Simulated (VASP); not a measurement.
All values below come from PBE GGA, VASP's PBE PAW potentials (set 64) (plane waves; VASP 6.6.1).

VASP ran on this input.

**INCAR**
```
SIGMA = 0.1   ! width (eV)
SYSTEM = Ag16CO
ISMEAR = 1   ! Methfessel-Paxton
IDIPOL = 3
LDIPOL = .True.
DIPOL = 0.5 0.5 0.5
LWAVE = .False.
EDIFF = 1E-6
ENCUT = 400   ! plane-wave cut-off (eV)
LMAXMIX = 4   ! l cut-off of mixed one-centre charges
LORBIT = 11
ALGO = Normal
LASPH = .True.
LREAL = .False.   ! projection in real space or not
LCHARG = .False.
PREC = Normal
LVHAR = .True.
NELM = 100   ! most electronic steps
GGA = PE   ! PBE
NELMIN = 4
```

### KPOINTS
```
Automatic mesh
0
Gamma
5 5 1
0 0 0
```

File POSCAR:
```
Ag16CO
1
    5.8654118046     0.0000000000     0.0000000000
    2.9327064093     5.0795965220     0.0000000000
    0.0000000000     0.0000000000    21.3803622160
Ag C O
16 1 1
Direct
  0.0008274461   0.0000622427   0.3329371493
  0.4991103112   0.0000622427   0.3329371493
  0.0004340460   0.4991319079   0.3324056143
  0.4994545719   0.5010908561   0.3327856530
  0.1653655341   0.1692699317   0.4446939724
  0.6670458151   0.1659093699   0.4447719482
  0.1656942963   0.6665135774   0.4446524180
  0.6677931263   0.6665135774   0.4446524180
  0.8343025539   0.3326681476   0.5553256528
  0.3330282985   0.3326681476   0.5553256528
  0.8323072277   0.8353845445   0.5560157451
  0.3325523078   0.8348943844   0.5541467557
  0.9966602690   0.9986626191   0.6688289306
  0.5046771119   0.9986626191   0.6688289306
  0.9973384233   0.5053231534   0.6656096157
  0.5033451373   0.4933097253   0.6652318242
  0.2502776150   0.9994447701   0.7473344383
  0.2497859083   0.0004281834   0.8017541317
```

POTCAR, in this order: Ag C O (PBE.64 set). Program: vasp_std. Read from the step before: WAVECAR.

The resulting files:

### OSZICAR
```
       N       E                     dE             d eps       ncg     rms          rms(c)
DAV:   1    -0.555489998925E+02   -0.55549E+02   -0.21669E-02  2915   0.760E-01    0.188E-01
DAV:   2    -0.555976424503E+02   -0.48643E-01   -0.57047E-01  3121   0.395E+00    0.821E-01
DAV:   3    -0.555458896504E+02    0.51753E-01   -0.37191E-01  3175   0.321E+00    0.335E-02
DAV:   4    -0.555461084886E+02   -0.21884E-03   -0.95225E-04  2175   0.103E-01    0.994E-03
DAV:   5    -0.555461147410E+02   -0.62524E-05   -0.30274E-05  2238   0.241E-02    0.376E-03
DAV:   6    -0.555461155728E+02   -0.83177E-06   -0.29961E-06  1479   0.724E-03
   1 F= -.55546116E+02 E0= -.55544681E+02  d E =-.430307E-02
```

File OUTCAR:
```
------------------------ aborting loop because EDIFF is reached ----------------------------------------
  FORCE on cell =-STRESS in cart. coord.  units (eV):
  Direction    XX          YY          ZZ          XY          YZ          ZX
  --------------------------------------------------------------------------------------
  Total       -3.5404659     -3.3360987     -1.6044835     -0.0000003     -0.1583318     -0.0000000
  in kB       -8.9048830     -8.3908642     -4.0355529     -0.0000008     -0.3982317     -0.0000000
  external PRESSURE =      -7.1104333 kB  Pullay stress =       0.0000000 kB
  volume of cell :      637.00
      direct lattice vectors                 reciprocal lattice vectors
     5.865411805  0.000000000  0.000000000     0.170491013 -0.098433032  0.000000000
     2.932706409  5.079596522  0.000000000     0.000000000  0.196866030  0.000000000
     0.000000000  0.000000000 21.380362216     0.000000000  0.000000000  0.046771892
 POSITION                                       TOTAL-FORCE (eV/Angst)
 -----------------------------------------------------------------------------------
      0.00504      0.00032      7.11832        -0.003900      0.002105      0.020649
      2.92767      0.00032      7.11832         0.003900      0.002105      0.020649
      1.46635      2.53539      7.10695         0.000000      0.004195      0.008056
      4.39906      2.54534      7.11508        -0.000000     -0.001875      0.027808
      1.46636      0.85982      9.50772        -0.000000     -0.013031     -0.005876
      4.39906      0.84275      9.50939         0.000000      0.015806      0.006465
      2.92655      3.38562      9.50683         0.024265      0.007462      0.004282
      5.87157      3.38562      9.50683        -0.024265      0.007462      0.004282
      5.86915      1.68982     11.87306        -0.009883     -0.009630     -0.022219
      2.92897      1.68982     11.87306         0.009883     -0.009630     -0.022219
      7.33176      4.24342     11.88782         0.000000      0.033176      0.033873
      4.39906      4.24093     11.84786        -0.000000     -0.000759     -0.005152
      8.77461      5.07280     14.29980        -0.058064     -0.007997     -0.027701
      5.88892      5.07280     14.29980         0.058064     -0.007997     -0.027701
      7.33177      2.56684     14.23097         0.000000      0.018806     -0.035418
      4.39906      2.50581     14.22290        -0.000000     -0.040767     -0.054858
      4.39906      5.07678     15.97828        -0.000000     -0.002094     -0.121797
      1.46635      0.00217     17.14179         0.000000      0.002664      0.196877
 -----------------------------------------------------------------------------------
    total drift:                               -0.000118     -0.001680     -0.007867
  FREE ENERGIE OF THE ION-ELECTRON SYSTEM (eV)
  ---------------------------------------------------
  free  energy   TOTEN  =       -55.5461155728 eV

  energy  without entropy=      -55.5418125032  energy(sigma->0) =      -55.54468122

 total charge

# of ion       s       p       d       tot
------------------------------------------
    1        0.415   0.203   9.175   9.794
    2        0.415   0.203   9.175   9.794
    3        0.415   0.200   9.179   9.794
    4        0.415   0.201   9.178   9.795
    5        0.409   0.267   9.171   9.847
    6        0.406   0.269   9.165   9.840
    7        0.403   0.272   9.164   9.839
    8        0.403   0.272   9.164   9.839
    9        0.410   0.276   9.161   9.847
   10        0.410   0.276   9.161   9.847
   11        0.407   0.280   9.158   9.846
   12        0.410   0.272   9.161   9.844
   13        0.411   0.280   9.142   9.832
   14        0.411   0.280   9.142   9.832
   15        0.412   0.211   9.187   9.810
   16        0.411   0.210   9.186   9.806
   17        0.965   1.512   0.000   2.477
   18        1.645   3.528   0.000   5.173
--------------------------------------------------
tot          9.174   9.012 146.670 164.856
```
(Selected blocks of OUTCAR.)

This is a single-point run at fixed positions, and its electronic steps converged. The geometry is not fully relaxed: a force of about 0.2 eV/Å remains on the O atom.  At this cut-off the stress carries a Pulay error, which pulls relaxed volumes low.

The cell is a thin slab with vacuum, built from Ag (fcc): (111) face, CO adsorbed on a bridge site.
